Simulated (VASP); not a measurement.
# How U changes RbMnBr3, part 2 of 4

What does DFT+U do to RbMnBr3? The start is a cell from a database of measured crystal structures.

VASP 6.6.1, plane waves and PAW; the level of theory is named at each step.

Still holding for the runs below: The magnetic state follows from one typed start and may not be the lowest.

So far, largest spin moment in the PAW sphere (μB): step 2 (series over U, start order fm, U 0) 4.36.

## (3) Series over U, start order AFM, U 0

This step: PBEsol, spin-polarised from an antiferromagnetic start; plane waves and PAW (Rb_pv, Br, Mn) (VASP 6.6.1).

INCAR

```
SYSTEM = RbMnBr3
PREC = Normal
ENCUT = 350
EDIFF = 1E-06
NELM = 150
ISMEAR = 0
SIGMA = 0.05
LREAL = .FALSE.
ALGO = Normal
GGA = PS
NBANDS = 45
ISPIN = 2
MAGMOM = 0 0 0 0 0 0 0 0 4 -4
LMAXMIX = 4
LORBIT = 11
LWAVE = .FALSE.
LCHARG = .FALSE.
KPAR = 2
AMIX = 0.2
BMIX = 1E-04
AMIX_MAG = 0.8
BMIX_MAG = 1E-04
NEDOS = 1200
LASPH = .TRUE.
```

POSCAR

```
RbMnBr3
1.0
    7.5600000000      0.0000000000      0.0000000000
   -3.7800000000      6.5471520526      0.0000000000
    0.0000000000      0.0000000000      6.3500000000
Rb Br Mn
2 6 2
Direct
    0.6666666667      0.3333333333      0.2500000000
    0.3333333333      0.6666666667      0.7500000000
    0.3299999999      0.1650000000      0.7500000000
    0.1650000000      0.8350000000      0.2500000000
    0.8350000000      0.6700000001      0.7500000000
    0.6700000001      0.8350000000      0.2500000000
    0.8350000000      0.1650000000      0.7500000000
    0.1650000000      0.3299999999      0.2500000000
    0.0000000000      0.0000000000      0.5000000000
    0.0000000000      0.0000000000      0.0000000000
```

KPOINTS

```
Automatic mesh
0
Gamma
3 3 3
0 0 0
```

Potentials, in the order of the species: Rb_pv, Br and Mn (PBE family, release 64).

Run with:

```sh
$ mpirun -np 2 vasp_std
```

What it wrote:

```text
[banner, memory and clock lines left out]
running    2 mpi-ranks, on    1 nodes
 distrk:  each k-point on    1 cores,    2 groups
 distr:  one band on    1 cores,    1 groups

 POSCAR found type information on POSCAR RbBrMn
 POSCAR found :  3 types and      10 ions
 [... a notice as in an earlier step ...]

 LDA part: xc-table for (Slater+PW92), standard interpolation
 POSCAR, INCAR and KPOINTS ok, starting setup
 FFT: planning ... GRIDC
 FFT: planning ... GRID_SOFT
 FFT: planning ... GRID
 WAVECAR not read
 entering main loop
       N       E                     dE             d eps       ncg     rms          rms(c)
DAV:   1     0.515173012145E+03    0.51517E+03   -0.21564E+04  1080   0.992E+02
DAV:   2     0.354400871113E+02   -0.47973E+03   -0.46285E+03  1176   0.286E+02
DAV:   3    -0.409064846310E+02   -0.76347E+02   -0.74989E+02  1568   0.108E+02
DAV:   4    -0.458565579450E+02   -0.49501E+01   -0.49196E+01  1504   0.325E+01
DAV:   5    -0.460087298784E+02   -0.15217E+00   -0.15190E+00  1472   0.573E+00    0.172E+01
DAV:   6    -0.440395228808E+02    0.19692E+01   -0.10991E+01  1667   0.272E+01    0.160E+01
DAV:   7    -0.440865898630E+02   -0.47067E-01   -0.13575E+00  1584   0.857E+00    0.125E+01
DAV:   8    -0.440355249275E+02    0.51065E-01   -0.26254E-01  1552   0.259E+00    0.766E+00
DAV:   9    -0.440146451899E+02    0.20880E-01   -0.18560E-01  1656   0.609E+00    0.245E+00
DAV:  10    -0.440161353349E+02   -0.14901E-02   -0.53540E-02  1640   0.360E+00    0.587E-01
DAV:  11    -0.440140905653E+02    0.20448E-02   -0.90096E-03  1592   0.730E-01    0.532E-01
DAV:  12    -0.440134266605E+02    0.66390E-03   -0.59284E-03  1552   0.453E-01    0.273E-01
DAV:  13    -0.440134763542E+02   -0.49694E-04   -0.58870E-04  1224   0.982E-02    0.152E-01
DAV:  14    -0.440134573362E+02    0.19018E-04   -0.19139E-04  1584   0.285E-01    0.467E-02
DAV:  15    -0.440134716177E+02   -0.14281E-04   -0.53499E-05  1584   0.510E-02    0.185E-02
DAV:  16    -0.440134728337E+02   -0.12160E-05   -0.46536E-06  1128   0.939E-03    0.612E-03
DAV:  17    -0.440134728420E+02   -0.82773E-08   -0.55190E-07   720   0.959E-03
   1 F= -.44013473E+02 E0= -.44013473E+02  d E =-.110600E-10  mag=    -0.0000
```

Run time: 25 s. Hardware: 2 MPI ranks of Intel Xeon 6975P-C (Granite Rapids), shared host; peak memory 0.52 GiB.

OUTCAR, selected parts (step 3):

```text
 Found      6 irreducible k-points:

   NELECT =      70.0000    total number of electrons

 E-fermi :   0.2343

 spin component 1
 k-point     1 :       0.0000    0.0000    0.0000
  band No.  band energies     occupation
    ...
     31      -1.2796      1.00000
     32      -1.2796      1.00000
     33      -0.9132      1.00000
     34      -0.0305      1.00000
     35      -0.0305      1.00000
     36       2.0739      0.00000
     37       2.1752      0.00000
     38       2.1752      0.00000
     39       2.9118      0.00000
     40       2.9802      0.00000
    ...

 k-point     2 :       0.3333   -0.0000    0.0000
  band No.  band energies     occupation
    ...
     31      -1.3103      1.00000
     32      -1.2698      1.00000
     33      -1.1911      1.00000
     34      -0.2967      1.00000
     35      -0.0323      1.00000
     36       2.1323      0.00000
     37       2.1960      0.00000
     38       2.2808      0.00000
     39       2.7710      0.00000
     40       2.9897      0.00000
    ...

 k-point     3 :       0.3333    0.3333    0.0000
  band No.  band energies     occupation
    ...
     31      -1.3287      1.00000
     32      -1.3287      1.00000
     33      -1.2229      1.00000
     34      -0.2254      1.00000
     35      -0.2254      1.00000
     36       2.1707      0.00000
     37       2.2661      0.00000
     38       2.2661      0.00000
     39       2.8352      0.00000
     40       2.8352      0.00000
    ...

 k-point     4 :       0.0000    0.0000    0.3333
  band No.  band energies     occupation
    ...
     31      -1.2057      1.00000
     32      -1.2057      1.00000
     33      -1.1017      1.00000
     34       0.0021      1.00000
     35       0.0021      1.00000
     36       1.9647      0.00000
     37       2.1531      0.00000
     38       2.1531      0.00000
     39       2.9709      0.00000
     40       2.9709      0.00000
    ...

  Total       -2.8138459     -2.8138459     -2.3767633      0.0000000      0.0000000      0.0000000
  in kB      -14.3437578    -14.3437578    -12.1157016      0.0000000      0.0000000      0.0000000
  external PRESSURE =     -13.6010724 kB  Pullay stress =       0.0000000 kB

 POSITION                                       TOTAL-FORCE (eV/Angst)
 -----------------------------------------------------------------------------------
      3.78000      2.18238      1.58750        -0.000000     -0.000000      0.000000
     -0.00000      4.36477      4.76250        -0.000000     -0.000000      0.000000
      1.87110      1.08028      4.76250        -0.235580     -0.136012      0.000000
     -1.90890      5.46687      1.58750        -0.235580      0.136012     -0.000000
      3.78000      4.38659      4.76250        -0.000000      0.272024      0.000000
      1.90890      5.46687      1.58750         0.235580      0.136012      0.000000
      5.68890      1.08028      4.76250         0.235580     -0.136012      0.000000
      0.00000      2.16056      1.58750         0.000000     -0.272024     -0.000000
      0.00000      0.00000      3.17500        -0.000000     -0.000000      0.000000
      0.00000      0.00000      0.00000        -0.000000     -0.000000      0.000000
 -----------------------------------------------------------------------------------
    total drift:                               -0.000001      0.000000     -0.000000

  FREE ENERGIE OF THE ION-ELECTRON SYSTEM (eV)
  ---------------------------------------------------
  free  energy   TOTEN  =       -44.0134728420 eV

  energy  without entropy=      -44.0134728420  energy(sigma->0) =      -44.01347284

 total charge
# of ion       s       p       d       tot
------------------------------------------
    1        0.030   5.952   0.036   6.019
    2        0.030   5.952   0.036   6.019
    3        1.602   3.238   0.013   4.853
    4        1.602   3.238   0.013   4.853
    5        1.602   3.238   0.013   4.853
    6        1.602   3.238   0.013   4.853
    7        1.602   3.238   0.013   4.853
    8        1.602   3.238   0.013   4.853
    9        0.207   0.203   4.905   5.314
   10        0.207   0.203   4.905   5.314
--------------------------------------------------
tot         10.085  31.735   9.962  51.783

 magnetization (x)
# of ion       s       p       d       tot
------------------------------------------
    1        0.000   0.000   0.000   0.000
    2        0.000   0.000   0.000   0.000
    3        0.000   0.000   0.000   0.000
    4        0.000   0.000   0.000   0.000
    5        0.000   0.000   0.000   0.000
    6        0.000   0.000   0.000   0.000
    7        0.000   0.000   0.000   0.000
    8        0.000   0.000   0.000   0.000
    9        0.030   0.024   4.273   4.328
   10       -0.030  -0.024  -4.273  -4.328
--------------------------------------------------
tot          0.000  -0.000   0.000  -0.000

[... 9 parts as in an earlier step ...]

[... 5 further parts left out ...]
```

This step gave:

```yaml
electronic_cycles: 17
free_energy_toten: -44.01 eV
fermi_energy: 0.2343 eV
gap_on_the_k_mesh: 1.956 eV
least_direct_gap_on_the_k_mesh: 1.963 eV
```

Spin moment in the PAW sphere by atom:

| atom | spin moment in the PAW sphere (μB) |
| --- | --- |
| Rb1 | 0.00 |
| Rb2 | 0.00 |
| Br3 | 0.00 |
| Br4 | 0.00 |
| Br5 | 0.00 |
| Br6 | 0.00 |
| Br7 | 0.00 |
| Br8 | 0.00 |
| Mn9 | 4.33 |
| Mn10 | -4.33 |

Force by atom:

| atom | x (eV/Å) | y (eV/Å) | z (eV/Å) | size |
| --- | --- | --- | --- | --- |
| Rb1 | 0.000 | 0.000 | 0.000 | 0.000 |
| Rb2 | 0.000 | 0.000 | 0.000 | 0.000 |
| Br3 | -0.236 | -0.136 | 0.000 | 0.272 |
| Br4 | -0.236 | 0.136 | 0.000 | 0.272 |
| Br5 | 0.000 | 0.272 | 0.000 | 0.272 |
| Br6 | 0.236 | 0.136 | 0.000 | 0.272 |
| Br7 | 0.236 | -0.136 | 0.000 | 0.272 |
| Br8 | 0.000 | -0.272 | 0.000 | 0.272 |
| Mn9 | 0.000 | 0.000 | 0.000 | 0.000 |
| Mn10 | 0.000 | 0.000 | 0.000 | 0.000 |

Energy at zero smearing: -44.01347 eV.

The run ends at a pressure of -1.36 GPa, with forces up to 0.27 eV/Å.

## (4) Series over U, start order fm, U 1

This step: PBEsol, DFT+U (Mn d 1 eV), spin-polarised from a ferromagnetic start; plane waves and PAW (Rb_pv, Br, Mn) (VASP 6.6.1).

Edit INCAR of step 3 so:

```diff
@@ -12,3 +12,10 @@
 ISPIN = 2
-MAGMOM = 0 0 0 0 0 0 0 0 4 -4
+MAGMOM = 0 0 0 0 0 0 0 0 4 4
+LDAU = .TRUE.
+LDAUTYPE = 2
+LDAUL = -1 -1 2
+LDAUU = 0 0 1
+LDAUJ = 0 0 0
+LDAUPRINT = 1
+LASPH = .TRUE.
 LMAXMIX = 4
@@ -23,2 +30 @@
 NEDOS = 1200
-LASPH = .TRUE.
```

POSCAR is that of step 3.

KPOINTS is that of step 3.

Run with:

```sh
$ mpirun -np 2 vasp_std
```

What it wrote:

```text
[... set-up lines as in an earlier step ...]
 entering main loop
       N       E                     dE             d eps       ncg     rms          rms(c)
DAV:   1     0.517371306573E+03    0.51737E+03   -0.21648E+04  1080   0.995E+02
DAV:   2     0.278080964128E+02   -0.48956E+03   -0.47341E+03  1240   0.287E+02
DAV:   3    -0.406432085733E+02   -0.68451E+02   -0.64556E+02  1480   0.104E+02
DAV:   4    -0.447121049673E+02   -0.40689E+01   -0.40437E+01  1496   0.314E+01
[...]
DAV:  14    -0.432841273349E+02   -0.81421E-05   -0.62852E-05  1579   0.102E-01    0.528E-02
DAV:  15    -0.432841393062E+02   -0.11971E-04   -0.25598E-05  1288   0.204E-02    0.143E-02
DAV:  16    -0.432841389968E+02    0.30940E-06   -0.17407E-06   846   0.952E-03
   1 F= -.43284139E+02 E0= -.43284139E+02  d E =-.894729E-12  mag=    10.0000
```

It took 24 s on 2 MPI ranks; peak memory 0.52 GiB.

OUTCAR, selected parts (step 4):

```text
  Total       -2.1503583     -2.1503583     -0.6835914      0.0000000      0.0000000      0.0000000
  in kB      -10.9615877    -10.9615877     -3.4846506      0.0000000      0.0000000      0.0000000
  external PRESSURE =      -8.4692754 kB  Pullay stress =       0.0000000 kB

 POSITION                                       TOTAL-FORCE (eV/Angst)
 -----------------------------------------------------------------------------------
      3.78000      2.18238      1.58750         0.000000     -0.000000      0.000000
     -0.00000      4.36477      4.76250         0.000000     -0.000000      0.000000
      1.87110      1.08028      4.76250        -0.163322     -0.094294      0.000000
     -1.90890      5.46687      1.58750        -0.163322      0.094294     -0.000000
      3.78000      4.38659      4.76250         0.000000      0.188588     -0.000000
      1.90890      5.46687      1.58750         0.163322      0.094294     -0.000000
      5.68890      1.08028      4.76250         0.163322     -0.094294      0.000000
      0.00000      2.16056      1.58750        -0.000000     -0.188588      0.000000
      0.00000      0.00000      3.17500         0.000000     -0.000000      0.000000
      0.00000      0.00000      0.00000         0.000000     -0.000000      0.000000
 -----------------------------------------------------------------------------------
    total drift:                               -0.000001      0.000000     -0.000000

  FREE ENERGIE OF THE ION-ELECTRON SYSTEM (eV)
  ---------------------------------------------------
  free  energy   TOTEN  =       -43.2841389968 eV

  energy  without entropy=      -43.2841389968  energy(sigma->0) =      -43.28413900

 magnetization (x)
# of ion       s       p       d       tot
------------------------------------------
    1        0.002   0.003   0.002   0.006
    2        0.002   0.003   0.002   0.006
    3        0.006   0.057   0.004   0.066
    4        0.006   0.057   0.004   0.066
    5        0.006   0.057   0.004   0.066
    6        0.006   0.057   0.004   0.066
    7        0.006   0.057   0.004   0.066
    8        0.006   0.057   0.004   0.066
    9        0.029   0.024   4.371   4.424
   10        0.029   0.024   4.371   4.424
--------------------------------------------------
tot          0.096   0.393   8.770   9.259

[... 2 parts as in an earlier step ...]

[... 1 further part left out ...]
[key lines of the parts left out:]
E-fermi :   0.3618
```

The density of states is cut at 4.7 eV, since the bands computed begin to run out above.

Energy at zero smearing: -43.28414 eV.

## (5) Series over U, start order AFM, U 1

This step: PBEsol, DFT+U (Mn d 1 eV), spin-polarised from an antiferromagnetic start; plane waves and PAW (Rb_pv, Br, Mn) (VASP 6.6.1).

Edit INCAR of step 4 so:

```diff
@@ -12,3 +12,3 @@
 ISPIN = 2
-MAGMOM = 0 0 0 0 0 0 0 0 4 4
+MAGMOM = 0 0 0 0 0 0 0 0 4 -4
 LDAU = .TRUE.
```

POSCAR is that of step 4.

KPOINTS is that of step 4.

Run with:

```sh
$ mpirun -np 2 vasp_std
```

What it wrote:

```text
[... set-up lines as in an earlier step ...]
 entering main loop
       N       E                     dE             d eps       ncg     rms          rms(c)
DAV:   1     0.516694789624E+03    0.51669E+03   -0.21575E+04  1080   0.992E+02
DAV:   2     0.398157314420E+02   -0.47688E+03   -0.45986E+03  1168   0.285E+02
DAV:   3    -0.398046596966E+02   -0.79620E+02   -0.78392E+02  1552   0.110E+02
DAV:   4    -0.449063856095E+02   -0.51017E+01   -0.50738E+01  1520   0.336E+01
[...]
DAV:  14    -0.433885954694E+02    0.29787E-05   -0.10310E-04  1584   0.203E-01    0.526E-02
DAV:  15    -0.433886106588E+02   -0.15189E-04   -0.46020E-05  1248   0.306E-02    0.156E-02
DAV:  16    -0.433886110865E+02   -0.42766E-06   -0.37341E-06  1216   0.117E-02
   1 F= -.43388611E+02 E0= -.43388611E+02  d E =-.358241E-11  mag=    -0.0000
```

Run time: 24 s. Hardware: 2 MPI ranks; peak memory 0.52 GiB; 46 s of CPU time.

Parts of OUTCAR (step 5):

```text
  Total       -2.4050540     -2.4050540     -1.6417900      0.0000000      0.0000000     -0.0000000
  in kB      -12.2599150    -12.2599150     -8.3691286      0.0000000      0.0000000     -0.0000000
  external PRESSURE =     -10.9629862 kB  Pullay stress =       0.0000000 kB

 POSITION                                       TOTAL-FORCE (eV/Angst)
 -----------------------------------------------------------------------------------
      3.78000      2.18238      1.58750         0.000000      0.000000      0.000000
     -0.00000      4.36477      4.76250         0.000000      0.000000      0.000000
      1.87110      1.08028      4.76250        -0.184550     -0.106550     -0.000000
     -1.90890      5.46687      1.58750        -0.184550      0.106550     -0.000000
      3.78000      4.38659      4.76250         0.000000      0.213100      0.000000
      1.90890      5.46687      1.58750         0.184550      0.106550      0.000000
      5.68890      1.08028      4.76250         0.184550     -0.106550      0.000000
      0.00000      2.16056      1.58750         0.000000     -0.213100     -0.000000
      0.00000      0.00000      3.17500         0.000000      0.000000      0.000000
      0.00000      0.00000      0.00000         0.000000      0.000000      0.000000
 -----------------------------------------------------------------------------------
    total drift:                               -0.000001      0.000000     -0.000000

  FREE ENERGIE OF THE ION-ELECTRON SYSTEM (eV)
  ---------------------------------------------------
  free  energy   TOTEN  =       -43.3886110865 eV

  energy  without entropy=      -43.3886110865  energy(sigma->0) =      -43.38861109

 magnetization (x)
# of ion       s       p       d       tot
------------------------------------------
    1        0.000   0.000   0.000   0.000
    2        0.000   0.000   0.000   0.000
    3        0.000   0.000   0.000   0.000
    4        0.000   0.000   0.000   0.000
    5        0.000   0.000   0.000   0.000
    6        0.000   0.000   0.000   0.000
    7        0.000   0.000   0.000   0.000
    8        0.000   0.000   0.000   0.000
    9        0.031   0.025   4.345   4.401
   10       -0.031  -0.025  -4.345  -4.401
--------------------------------------------------
tot          0.000   0.000   0.000   0.000

[... 2 parts as in an earlier step ...]

[... 1 further part left out ...]
[key lines of the parts left out:]
E-fermi :   0.0270
```

The density of states holds every band computed, so its fall toward the upper end of the range is no gap.

Energy at zero smearing: -43.38861 eV.

## (6) Series over U, start order fm, U 3

This step: PBEsol, DFT+U (Mn d 3 eV), spin-polarised from a ferromagnetic start; plane waves and PAW (Rb_pv, Br, Mn) (VASP 6.6.1).

Edit INCAR of step 5 so:

```diff
@@ -12,3 +12,3 @@
 ISPIN = 2
-MAGMOM = 0 0 0 0 0 0 0 0 4 -4
+MAGMOM = 0 0 0 0 0 0 0 0 4 4
 LDAU = .TRUE.
@@ -16,3 +16,3 @@
 LDAUL = -1 -1 2
-LDAUU = 0 0 1
+LDAUU = 0 0 3
 LDAUJ = 0 0 0
```

POSCAR is that of step 5.

KPOINTS is that of step 5.

Run with:

```sh
$ mpirun -np 2 vasp_std
```

What it wrote:

```text
[... set-up lines as in an earlier step ...]
 entering main loop
       N       E                     dE             d eps       ncg     rms          rms(c)
DAV:   1     0.519591086396E+03    0.51959E+03   -0.21694E+04  1080   0.995E+02
DAV:   2     0.305699797903E+02   -0.48902E+03   -0.47336E+03  1237   0.286E+02
DAV:   3    -0.389610315429E+02   -0.69531E+02   -0.65438E+02  1424   0.106E+02
DAV:   4    -0.430296933342E+02   -0.40687E+01   -0.40437E+01  1520   0.325E+01
[...]
DAV:  14    -0.422338385672E+02   -0.15154E-04   -0.32855E-05  1552   0.440E-02    0.559E-02
DAV:  15    -0.422338500763E+02   -0.11509E-04   -0.18571E-05  1262   0.181E-02    0.135E-02
DAV:  16    -0.422338495317E+02    0.54464E-06   -0.16941E-06   846   0.870E-03
   1 F= -.42233850E+02 E0= -.42233850E+02  d E =-.125958E-11  mag=    10.0000
```

Wall time 24 s (2 MPI ranks); peak memory 0.52 GiB; 46 s of CPU time.

OUTCAR, selected parts (step 6):

```text
  Total       -1.5728446     -1.5728446      0.2420812     -0.0000000      0.0000000      0.0000000
  in kB       -8.0176750     -8.0176750      1.2340243     -0.0000000      0.0000000      0.0000000
  external PRESSURE =      -4.9337752 kB  Pullay stress =       0.0000000 kB

 POSITION                                       TOTAL-FORCE (eV/Angst)
 -----------------------------------------------------------------------------------
      3.78000      2.18238      1.58750        -0.000000      0.000000      0.000000
     -0.00000      4.36477      4.76250        -0.000000      0.000000      0.000000
      1.87110      1.08028      4.76250        -0.086189     -0.049761      0.000000
     -1.90890      5.46687      1.58750        -0.086189      0.049761     -0.000000
      3.78000      4.38659      4.76250         0.000000      0.099523     -0.000000
      1.90890      5.46687      1.58750         0.086189      0.049761      0.000000
      5.68890      1.08028      4.76250         0.086189     -0.049761      0.000000
      0.00000      2.16056      1.58750        -0.000000     -0.099523      0.000000
      0.00000      0.00000      3.17500        -0.000000      0.000000      0.000000
      0.00000      0.00000      0.00000        -0.000000      0.000000      0.000000
 -----------------------------------------------------------------------------------
    total drift:                               -0.000001      0.000000     -0.000000

  FREE ENERGIE OF THE ION-ELECTRON SYSTEM (eV)
  ---------------------------------------------------
  free  energy   TOTEN  =       -42.2338495317 eV

  energy  without entropy=      -42.2338495317  energy(sigma->0) =      -42.23384953

 magnetization (x)
# of ion       s       p       d       tot
------------------------------------------
    1        0.001   0.002   0.002   0.005
    2        0.001   0.002   0.002   0.005
    3        0.005   0.041   0.003   0.049
    4        0.005   0.041   0.003   0.049
    5        0.005   0.041   0.003   0.049
    6        0.005   0.041   0.003   0.049
    7        0.005   0.041   0.003   0.049
    8        0.005   0.041   0.003   0.049
    9        0.031   0.025   4.478   4.533
   10        0.031   0.025   4.478   4.533
--------------------------------------------------
tot          0.093   0.298   8.978   9.369

[... 2 parts as in an earlier step ...]

[... 1 further part left out ...]
[key lines of the parts left out:]
E-fermi :   0.0215
```

Energy at zero smearing: -42.23385 eV.

The run ends at a pressure of -0.49 GPa, with forces up to 0.100 eV/Å.

[end of part 2 of 4]

[Lines on the potential files, build, host, timing and source positions are cut from VASP's logs without a mark.]

[Logs are printed without paths, hosts, clocks, repeated set-up lines and the standing remarks that a program may print on its own settings, such as how far it seeks lower states.]

[Hosts, paths, dates, database ids (printed as entryN), source tags and the programs' standing remarks are cut or masked in the printed files.]

[In band tables of VASP the shares of atoms and orbitals are scaled to a sum of 1 inside the atoms' spheres.]

[Runs that stopped without an error message from VASP are left out.]
